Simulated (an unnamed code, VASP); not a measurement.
**W2O5F (WO2.55F0.45, cubic ReO3-type perovskite): VASP beside the unnamed code**

Wanted: the spread between two codes on one cell, functional and k mesh. The cell is invented: As first built, before any earlier steps moved the atoms or strained the cell (in the runner's words): 2x2x2 conventional cells of the WO3 type (32 atoms: 20 O, 4 F, 8 W); O/F share their sites, the best of 600 random draws by like-pair counts in two shells; start lattice of WO3; atoms moved at random by 0.02 A. It may not be a known or stable phase. Of the first pair: The structure shown is the start of the unnamed-code relaxation below; VASP solves that cell, so the two are compared at the walk's first step.

Program: the unnamed code. Level of theory: plane waves, with VASP 6.6.1 beside it; PBE. Results are calculated unless marked as measured.

### 1. The starting structure

The cell holds 32 atoms: 20 O, 4 F and 8 W. Cell: a = 7.612 Å, b = 7.612 Å, c = 7.612 Å, α = 90.0°, β = 90.0°, γ = 90.0°. It derives from WO3 (WO3 type, space group 221), repeated 2×2×2. As first built, before any earlier steps moved the atoms or strained the cell (in the runner's words): 2x2x2 conventional cells of the WO3 type (32 atoms: 20 O, 4 F, 8 W); O/F share their sites, the best of 600 random draws by like-pair counts in two shells; start lattice of WO3; atoms moved at random by 0.02 A.

### 2. The unnamed code: relaxation, PBE

The unnamed code runs on its default PAW (the set named soft_2) files.

The two programs are compared at the cell with which this relaxation starts, whose forces are those of its first step.

File input.yaml:

```yaml
crystal:
  lattice:
    - [7.61241, 0.0, 0.0]
    - [0.0, 7.61241, 0.0]
    - [0.0, 0.0, 7.61241]
  atoms:
    - { symbol: O, position: [0.00048, 0.00244, 0.24939] }
    - { symbol: O, position: [0.99646, 0.24851, 0.00245] }
    - { symbol: O, position: [0.2508, 0.99933, 0.99976] }
    - { symbol: O, position: [0.00529, 0.99286, 0.74652] }
    - { symbol: O, position: [0.00286, 0.25171, 0.50107] }
    - { symbol: O, position: [0.24776, 0.00241, 0.49783] }
    - { symbol: O, position: [0.99839, 0.49752, 0.25143] }
    - { symbol: O, position: [0.99663, 0.75142, 0.99843] }
    - { symbol: O, position: [0.0017, 0.49871, 0.75431] }
    - { symbol: O, position: [0.99911, 0.7496, 0.49846] }
    - { symbol: O, position: [0.24837, 0.49973, 0.50032] }
    - { symbol: O, position: [0.49562, 0.24795, 0.00016] }
    - { symbol: O, position: [0.74782, 0.99977, 0.00211] }
    - { symbol: O, position: [0.50229, 0.25319, 0.50141] }
    - { symbol: O, position: [0.75362, 0.99558, 0.49822] }
    - { symbol: O, position: [0.49731, 0.49832, 0.25186] }
    - { symbol: O, position: [0.74967, 0.49469, 0.00492] }
    - { symbol: O, position: [0.50228, 0.50009, 0.74861] }
    - { symbol: O, position: [0.49736, 0.74691, 0.49674] }
    - { symbol: O, position: [0.75173, 0.49574, 0.50154] }
    - { symbol: F, position: [0.25324, 0.49971, 0.00313] }
    - { symbol: F, position: [0.50179, 0.99993, 0.24986] }
    - { symbol: F, position: [0.50453, 0.00477, 0.7466] }
    - { symbol: F, position: [0.50031, 0.74571, 0.99892] }
    - { symbol: W, position: [0.00334, 0.00052, 0.99807] }
    - { symbol: W, position: [0.00205, 0.00187, 0.50166] }
    - { symbol: W, position: [0.00259, 0.50072, 0.00069] }
    - { symbol: W, position: [0.00137, 0.50175, 0.50656] }
    - { symbol: W, position: [0.4971, 0.99743, 0.99745] }
    - { symbol: W, position: [0.49501, 0.99722, 0.49668] }
    - { symbol: W, position: [0.50183, 0.50235, 0.99603] }
    - { symbol: W, position: [0.49943, 0.49614, 0.49776] }
kpoints:
  mp_grid: { grid: [3, 3, 3] }
hamiltonian:
  xc: pbe
scf:
  occupations: { method: methfessel_paxton, width: 0.15 }
output:
  forces: true
  stress: true
relax:
  f_tol: 0.02
  max_steps: 45
  cell: { stress_tol: 0.1 }
```

On the command line:

```console
dft run input.yaml --threads 4 --pin off --max-ram 15360MiB --backend cpu --events-out ev --progress --plain --runs-dir out
```

Numbers of over 12 decimals in the logs are rounded to 6 here.

The program printed:

```text
The last accepted step is kept in <dir> (removed where the run ends without a failure and the disk answers)
Engine: dft, x86_64-unknown-linux-gnu
Pseudopotentials: kind: paw
Pseudopotential: O, paw, valence charge 6, recommended cutoff 420 eV (normal), O.paw
Pseudopotential: F, paw, valence charge 7, recommended cutoff 420 eV (normal), F.paw
Pseudopotential: W, paw, valence charge 14, recommended cutoff 420 eV (normal), W.paw
Functional definition: PBE
  parameter kappa = 0.804
  parameter beta = 0.066725
  exchange = pbe_x(kappa = kappa, mu = beta*pi^2/3)
  correlation = pbe_c(beta = beta)
Crystal: 32 atoms, lattice volume = 441.130 Å³
Basis set: ecut = 420 eV, 8601 PW (Γ), exchange–correlation on 108×108×108 points (8 copies of the dense FFT grid, shifted against one another)
Bands: 162, of which v1, the nominal top of the filled ones, is band 130 counted from 1 (129 counted from 0)
Symmetry: 1 space group operations
Space group: P1 (ITA 1), of the structure as read, at distance tolerance 7.6e-5 Å
k-points: 14 of 27 (time reversal used)
Non-local potential: O, projectors of the file, l = 0: 2, l = 1: 2, l = 2: 1
Non-local potential: F, projectors of the file, l = 0: 2, l = 1: 2, l = 2: 1
Non-local potential: W, projectors of the file, l = 0: 3, l = 1: 2, l = 2: 2, l = 3: 1
PAW form: soft (Blöchl's): semilocal exchange-correlation on the pseudo side does not see the compensation charge
PAW one-centre angular grid: O, 110 points (default); XC on 64 Gauss nodes
PAW one-centre angular grid: F, 110 points (default); XC on 64 Gauss nodes
PAW one-centre angular grid: W, 590 points (default); XC on 64 Gauss nodes
Initial density: superposition of atomic densities (neutral atoms: chi_scale 0, normalization atom), corrected by the library's trained network
Initial wavefunctions: pseudopotential atomic-orbital guess
Functional: x = pbe(κ = 0.804, μ = 0.219515), c = pbe(β = 0.066725)
SCF iter   1: F=—  HF=-97668.298151 eV  |F-HF|=—  |Δ(HF+E_count)|=         —  Δρ=9.45e-3  dr2=5.77e-1  ethr=1.77e-3  ⟨swp⟩=5.5  Hψ=8276  notcnv=0  defer=42
preconditioner: auto → LDOS  [insulator: Δε(μ)=0.196 eV  Ē_g=12.041 eV  σ=0.150 eV  W_gap=0.70  n_scr=122 (ndim 8)  ℏωp=24.8 eV  f_vac=0.209  D(μ)=7.48/eV (n_scr^D=32)  ε∞_Penn≈5.2  β→1.0]
SCF iter   2: F=—  HF=-97668.494998 eV  |F-HF|=—  |Δ(HF+E_count)|=   1.97e-1  S|Δr|=    0.00e0  Δρ=1.74e-2  dr2=1.59e0  ethr=2.22e-4  ⟨swp⟩=2.0  Hψ=4353  notcnv=0  defer=284  recentre
SCF iter   3: F=—  HF=-97668.209626 eV  |F-HF|=—  |Δ(HF+E_count)|=   2.85e-1  S|Δr|=    0.00e0  Δρ=4.45e-3  dr2=1.07e-1  ethr=2.22e-4  ⟨swp⟩=2.0  Hψ=3408  notcnv=0  defer=284
SCF iter   4: F=—  HF=-97668.195039 eV  |F-HF|=—  |Δ(HF+E_count)|=   1.46e-2  S|Δr|=    0.00e0  Δρ=2.41e-3  dr2=2.91e-2  ethr=4.12e-5  ⟨swp⟩=2.0  Hψ=3749  notcnv=0  defer=42
SCF iter   5: F=—  HF=-97668.190854 eV  |F-HF|=—  |Δ(HF+E_count)|=   4.19e-3  S|Δr|=    0.00e0  Δρ=8.74e-4  dr2=4.75e-3  ethr=1.12e-5  ⟨swp⟩=2.0  Hψ=3145  notcnv=0  defer=42
SCF iter   6: F=—  HF=-97668.190744 eV  |F-HF|=—  |Δ(HF+E_count)|=   1.10e-4  S|Δr|=    0.00e0  Δρ=5.57e-4  dr2=1.86e-3  ethr=1.83e-6  ⟨swp⟩=2.0  Hψ=3128  notcnv=0  defer=42
SCF iter   7: F=—  HF=-97668.190580 eV  |F-HF|=—  |Δ(HF+E_count)|=   1.64e-4  S|Δr|=    0.00e0  Δρ=2.91e-4  dr2=5.34e-4  ethr=7.16e-7  ⟨swp⟩=2.0  Hψ=3120  notcnv=0  defer=42
SCF iter   8: F=—  HF=-97668.190565 eV  |F-HF|=—  |Δ(HF+E_count)|=   1.48e-5  S|Δr|=    0.00e0  Δρ=1.42e-4  dr2=1.62e-4  ethr=2.05e-7  ⟨swp⟩=2.0  Hψ=2506  notcnv=0  defer=42
SCF iter   9: F=—  HF=-97668.190561 eV  |F-HF|=—  |Δ(HF+E_count)|=   3.44e-6  S|Δr|=    0.00e0  Δρ=7.42e-5  dr2=4.00e-5  ethr=6.24e-8  ⟨swp⟩=2.0  Hψ=2818  notcnv=0  defer=42
SCF iter  10: F=—  HF=-97668.184424 eV  |F-HF|=—  |Δ(HF+E_count)|=   6.14e-3  S|Δr|=    0.00e0  Δρ=5.59e-5  dr2=1.50e-5  ethr=1.54e-8  ⟨swp⟩=2.2  Hψ=3962  notcnv=0  defer=42
[...]
SCF iter  14: F=-97668.184424 eV  HF=-97668.184424 eV  |F-HF|=5.29e-8  |Δ(HF+E_count)|=   1.30e-8  S|Δr|=    0.00e0  Δρ=3.31e-6  dr2=7.21e-8  ethr=3.85e-11  ⟨swp⟩=4.8  Hψ=6970  notcnv=0
SCF 1 converged in 14 iterations: F = -97668.184424 eV  dr2 = 7.21e-8
  greatest PAW one-centre occupation: 1.000 electrons in one spin orbital (limit 2), on the W atom at site 27 (counted from 0), in its partial waves of l = 0
[...]
preconditioner: auto → LDOS  [insulator: Δε(μ)=0.145 eV  Ē_g=11.793 eV  σ=0.150 eV  W_gap=0.62  n_scr=122 (ndim 8)  ℏωp=24.4 eV  f_vac=0.214  D(μ)=8.60/eV (n_scr^D=56)  ε∞_Penn≈5.3  β→1.0]
SCF iter   2: F=—  HF=-97670.617129 eV  |F-HF|=—  |Δ(HF+E_count)|=   1.84e-3  S|Δr|=    0.00e0  Δρ=3.01e-5  dr2=2.26e-6  ethr=4.96e-10  ⟨swp⟩=3.0  Hψ=5800  notcnv=0
SCF iter   3: F=—  HF=-97670.617129 eV  |F-HF|=—  |Δ(HF+E_count)|=   2.98e-8  S|Δr|=    0.00e0  Δρ=1.66e-5  dr2=8.98e-7  ethr=4.96e-10  ⟨swp⟩=2.0  Hψ=3598  notcnv=0
SCF iter   4: F=—  HF=-97670.617128 eV  |F-HF|=—  |Δ(HF+E_count)|=   8.27e-7  S|Δr|=    0.00e0  Δρ=9.13e-6  dr2=2.08e-7  ethr=3.45e-10  ⟨swp⟩=2.0  Hψ=3450  notcnv=0
SCF iter   5: F=—  HF=-97670.617129 eV  |F-HF|=—  |Δ(HF+E_count)|=   7.02e-7  S|Δr|=    0.00e0  Δρ=6.70e-6  dr2=1.96e-7  ethr=8.02e-11  ⟨swp⟩=2.0  Hψ=3478  notcnv=0
[...]
SCF converged after 10 iterations
Stability not checked: this state was not tested for a lower state beside it, because cold or Methfessel-Paxton smearing, or corrected tetrahedra, fill the levels in a way that the test cannot read (fill_not_monotonic; see scf.lower_state_search)
Free energy (F): -97670.617129 eV
Harris-Foulkes:  -97670.617129 eV  (|F-HF|=2.18e-8)
Internal energy: -97670.614357 eV  (E = F + TS)
E sigma→0 (E₀):  -97670.616436 eV
Entropy (-TS):   -0.002772 eV (-0.087 meV/atom)
Fermi energy:    7.673633 eV
Step filling:    the computed levels leave a gap of 0.0028 eV = 0.0 smearing widths at the electron count; against every level under it full and every level over it empty, smearing changes F+E_penalty+E_count by -13.164 meV and its σ→0 estimate by -12.471 meV
--- Per-component energies (eV) ---
  E_band       = -2936.393384
  E_kinetic    = 7882.335278
  E_local      = -22983.170209  (includes V_loc(G=0)·N_el)
  E_nonlocal   = 1238.984537
  E_hartree    = 8528.799599
  E_xc         = -3902.590380
  E_vxc        = -4163.811812  (∫ρ·V_xc dr)
  E_paw        = -72456.599808  (= ΣΔE_a)
  E_vpaw       = -1968.386905  (= ΣTr[D̂ρ^β])
  E_aug_tail   = 0.056715  (compensation charges beyond the density's cutoff)
  E_ewald      = -15978.430089
  E_smearing   = -0.002772  (= −TS)
  E_closure    = 0.000000  (closes the sum)
  Σ components = -97670.617129   (vs F -97670.617129, Δ=0.00e0)
--- Forces (eV/Å), atoms counted from 1 ---
  atom   1  O     -0.00068147     0.00076933    -0.00107245
  atom   2  O      0.00003061     0.00262259    -0.00283008
  atom   3  O      0.00464573     0.00175452     0.00090276
  atom   4  O      0.00097080    -0.00014498     0.00025265
  atom   5  O      0.00236122    -0.00147414     0.00021515
  atom   6  O      0.00331413    -0.00154236     0.00573812
  atom   7  O     -0.00027712     0.00152657     0.00538765
  atom   8  O     -0.00106241    -0.00368607    -0.00228275
  atom   9  O      0.00514485     0.00076264     0.01411791
  atom  10  O      0.00236544     0.00122669    -0.00198829
  atom  11  O      0.00759113    -0.00087415    -0.00113441
  atom  12  O     -0.00285141     0.01116747     0.00018150
  atom  13  O     -0.00305881     0.00236736     0.00125311
  atom  14  O     -0.00052215     0.00223734    -0.00051854
  atom  15  O     -0.00382622    -0.00081562     0.00549423
  atom  16  O     -0.00067922     0.00388860    -0.00094580
  atom  17  O     -0.00023716    -0.00042357    -0.00220038
  atom  18  O      0.00161424     0.00141855     0.00822768
  atom  19  O     -0.00184449     0.00344047     0.00199162
  atom  20  O      0.00231970    -0.00067075    -0.00131755
  atom  21  F     -0.00010699    -0.00501448    -0.00381904
  atom  22  F      0.00026259    -0.00484946    -0.00712445
  atom  23  F     -0.00261827     0.00454254    -0.00669431
  atom  24  F      0.00002899    -0.00101207    -0.00143038
  atom  25  W     -0.00190562     0.00207430     0.00198439
  atom  26  W      0.00349377    -0.00291100    -0.00210343
  atom  27  W     -0.00398073    -0.00202617    -0.01005068
  atom  28  W     -0.00348316    -0.00109240     0.00038734
  atom  29  W      0.00061847    -0.00135235     0.00182338
  atom  30  W     -0.00237316     0.00406906     0.00765057
  atom  31  W     -0.00033792    -0.00905031     0.00033906
  atom  32  W     -0.00480153    -0.00692118    -0.01046755
  max |Σ_I F_I| component: 1.14e-4 eV/Å
--- Stress (GPa, compression-positive) ---
       -0.016165       0.004410      -0.007994
        0.004410       0.007982       0.001108
       -0.007994       0.001108       0.020126
  P = ⅓ Tr σ = 0.0040 GPa (0.040 kbar)
--- Relaxed structure (19 steps of the walk, 16 accepted, 2 SCFs on fresh bases) ---
  F+E_penalty+E_count = -97670.61712878 eV   max|allowed force component| = 1.412e-2 eV/Å   (the final SCF, on the basis selected at the relaxed cell)
  cell:  # Å, volume = 455.7664 Å³
    - [7.696142, 0.00101448, -0.00452117]
    - [0.00101448, 7.661446, 0.000305322]
    - [-0.00452117, 0.000305322, 7.729628]
  atoms:
    - { symbol: O, position: [0.00488876, 0.00208069, 0.246555] }
    - { symbol: O, position: [1.004261, 0.249167, 0.000172314] }
    - { symbol: O, position: [0.259305, 0.993912, 0.993569] }
    - { symbol: O, position: [0.0030607, 0.998296, 0.747736] }
    - { symbol: O, position: [0.000293753, 0.251657, 0.503417] }
    - { symbol: O, position: [0.256668, 0.000521254, 0.495487] }
    - { symbol: O, position: [0.998546, 0.498280, 0.253618] }
    - { symbol: O, position: [0.997993, 0.746529, 1.003332] }
    - { symbol: O, position: [-0.00240294, 0.502583, 0.757413] }
    - { symbol: O, position: [0.998489, 0.751494, 0.501374] }
    - { symbol: O, position: [0.247955, 0.501243, 0.503655] }
    - { symbol: O, position: [0.499555, 0.247390, -0.029765] }
    - { symbol: O, position: [0.745660, 0.999542, -0.00462674] }
    - { symbol: O, position: [0.498553, 0.245467, 0.521319] }
    - { symbol: O, position: [0.748553, 1.001431, 0.493651] }
    - { symbol: O, position: [0.495108, 0.474453, 0.245928] }
    - { symbol: O, position: [0.749303, 0.492690, 0.00507747] }
    - { symbol: O, position: [0.497289, 0.520175, 0.754280] }
    - { symbol: O, position: [0.499447, 0.751794, 0.472825] }
    - { symbol: O, position: [0.746220, 0.500747, 0.504311] }
    - { symbol: F, position: [0.252362, 0.503964, 0.00271574] }
    - { symbol: F, position: [0.501686, 1.039162, 0.247088] }
    - { symbol: F, position: [0.504972, -0.045589, 0.749106] }
    - { symbol: F, position: [0.504325, 0.748619, 1.036430] }
    - { symbol: W, position: [0.00215284, -0.00548496, 0.987123] }
    - { symbol: W, position: [0.00903285, 0.010660, 0.486958] }
    - { symbol: W, position: [-0.00940211, 0.495242, 0.019532] }
    - { symbol: W, position: [-0.014392, 0.510762, 0.520835] }
    - { symbol: W, position: [0.501830, 1.010067, 0.996386] }
    - { symbol: W, position: [0.507579, 0.995799, 0.497848] }
    - { symbol: W, position: [0.513686, 0.486633, 0.993115] }
    - { symbol: W, position: [0.485563, 0.495312, 0.492487] }
```

Run time: 6.5 min. Hardware: 4 threads of Intel Xeon Platinum 8559C (Emerald Rapids), shared host; peak memory 2.1 GiB.

### 3. VASP: single point, PBE, start cell, pair 1

The same cell, functional, mesh and smearing now go to VASP, with its own data sets.

Lines of VASP's logs that name or quote its potential files are left out.

File INCAR:

```
SYSTEM = W2O5F
PREC = Accurate
ENCUT = 520
EDIFF = 1E-06
NELM = 120
ISMEAR = 1
SIGMA = 0.15
LREAL = Auto
ALGO = Normal
GGA = PE
NBANDS = 120
LASPH = .TRUE.
LORBIT = 11
LWAVE = .FALSE.
LCHARG = .FALSE.
ISIF = 2
GGA_COMPAT = .FALSE.
KPAR = 4
```

File POSCAR:

```
W2O5F
1.0
    7.6124100000      0.0000000000      0.0000000000
    0.0000000000      7.6124100000      0.0000000000
    0.0000000000      0.0000000000      7.6124100000
O F W
20 4 8
Direct
    0.0004860484      0.0024433786      0.2493953952
    0.9964649828      0.2485152534      0.0024433786
    0.2508009947      0.9993287277      0.9997622304
    0.0052939871      0.9928655971      0.7465178570
    0.0028637449      0.2517074093      0.5010765316
    0.2477664761      0.0024039693      0.4978318299
    0.9983960402      0.4975165552      0.2514315440
    0.9966357566      0.7514177508      0.9984354495
    0.0016946013      0.4987119716      0.7543077685
    0.9991054081      0.7496049214      0.4984623792
    0.2483707525      0.4997366143      0.5003146178
    0.4956249072      0.2479503863      0.0001576373
    0.7478183650      0.9997753668      0.0021149675
    0.5022850845      0.2531918276      0.5014049427
    0.7536246734      0.9955848411      0.4982259232
    0.4973063721      0.4983178783      0.2518650467
    0.7496706037      0.4946922197      0.0049261666
    0.5022850845      0.5000912983      0.7486065517
    0.4973589179      0.7469119504      0.4967415050
    0.7517330254      0.4957431352      0.5015363072
    0.2532443733      0.4997103414      0.0031264737
    0.5017858996      0.9999330041      0.2498551707
    0.5045314165      0.0047685293      0.7465966757
    0.5003146178      0.7457165339      0.9989214979
    0.0033366569      0.0005254578      0.9980676290
    0.0020492853      0.0018653751      0.5016545352
    0.0025878795      0.5007218476      0.0006962315
    0.0013661902      0.5017464903      0.5065544289
    0.4970961890      0.9974239433      0.9974502162
    0.4950074943      0.9972137602      0.4966758228
    0.5018253089      0.5023507667      0.9960314802
    0.4994344761      0.4961372286      0.4977661476
```

File KPOINTS:

```
Automatic mesh
0
Gamma
3 3 3
0 0 0
```

Potentials, in the order of the species: O, F and W (PBE family, release 64).

On the command line:

```console
mpirun -np 4 vasp_std
```

The program printed:

```text
[banner, memory and clock lines left out]
running    4 mpi-ranks, on    1 nodes
[...]
LDA part: xc-table for (Slater+PW92), standard interpolation
 POSCAR, INCAR and KPOINTS ok, starting setup
[...]
entering main loop
       N       E                     dE             d eps       ncg     rms          rms(c)
DAV:   1     0.144060786128E+04    0.14406E+04   -0.10462E+05  3408   0.153E+03
DAV:   2    -0.208346569414E+03   -0.16490E+04   -0.16010E+04  4288   0.403E+02
DAV:   3    -0.341453517203E+03   -0.13311E+03   -0.13168E+03  3832   0.118E+02
DAV:   4    -0.344645500496E+03   -0.31920E+01   -0.31629E+01  4216   0.193E+01
[...]
DAV:  16    -0.276998787966E+03    0.14991E-04   -0.23584E-04  4216   0.482E-02    0.492E-02
DAV:  17    -0.276998787097E+03    0.86928E-06   -0.47537E-05  4272   0.271E-02    0.240E-02
DAV:  18    -0.276998787146E+03   -0.49171E-07   -0.80702E-06  3792   0.108E-02
   1 F= -.27699879E+03 E0= -.27699310E+03  d E =-.170483E-01
```

Hardware: 4 MPI ranks of Intel Xeon 6975P-C (Granite Rapids), shared host.

OUTCAR, selected parts (step 3):

```text
  Total       22.1672310     23.2095673     32.6065723      0.1934675      0.0342790     -0.2306757
  in kB       80.5110549     84.2968046    118.4265879      0.7026710      0.1245008     -0.8378107
  external PRESSURE =      94.4114825 kB  Pullay stress =       0.0000000 kB

 POSITION                                       TOTAL-FORCE (eV/Angst)
 -----------------------------------------------------------------------------------
      0.00370      0.01860      1.89850         0.217081     -0.121474     -0.330657
      7.58550      1.89180      0.01860         0.830222      0.682126     -0.383432
      1.90920      7.60730      7.61060         1.452504     -0.624045     -0.173535
      0.04030      7.55810      5.68280        -0.025520      0.317405      0.955841
      0.02180      1.91610      3.81440        -0.015722     -0.403041      0.250123
      1.88610      0.01830      3.78970         2.546416     -0.096018      0.003207
      7.60020      3.78730      1.91400         0.624345      0.189926     -0.962436
      7.58680      5.72010      7.60050         0.702904     -0.987263      0.045904
      0.01290      3.79640      5.74210         0.437544      0.097042      0.527510
      7.60560      5.70630      3.79450         0.223337     -0.091239      0.140572
      1.89070      3.80420      3.80860         0.624427      0.019432      0.206869
      3.77290      1.88750      0.00120        -0.288290     -0.129421     -0.200351
      5.69270      7.61070      0.01610        -1.369880     -0.537858     -0.345111
      3.82360      1.92740      3.81690        -0.244068     -2.601346     -0.130278
[...]
-----------------------------------------------------------------------------------
    total drift:                                0.016888      0.042196      0.007326

  FREE ENERGIE OF THE ION-ELECTRON SYSTEM (eV)
  ---------------------------------------------------
  free  energy   TOTEN  =      -276.9987871462 eV

  energy  without entropy=     -276.9817388739  energy(sigma->0) =     -276.99310439

[... 3 further parts left out ...]
[key lines of the parts left out:]
E-fermi :   2.4282
```

This run has no spin polarisation, so a moment on W, if there is one, isn't seen. The k-mesh is coarse for a metal. The data set W keeps the semicore shell frozen, which is cheaper and a little less accurate.

(Part 1 of 2 ends here.)

[Lines on the potential files, build, host, timing and source positions are cut from VASP's logs without a mark.]

[Logs are printed without paths, hosts, clocks, repeated set-up lines and the standing remarks that a program may print on its own settings, such as how far it seeks lower states.]

[Hosts, paths, dates, database ids (printed as entryN), source tags and the programs' standing remarks are cut or masked in the printed files.]

[VASP runs that did not converge can be left out without a line of their own.]
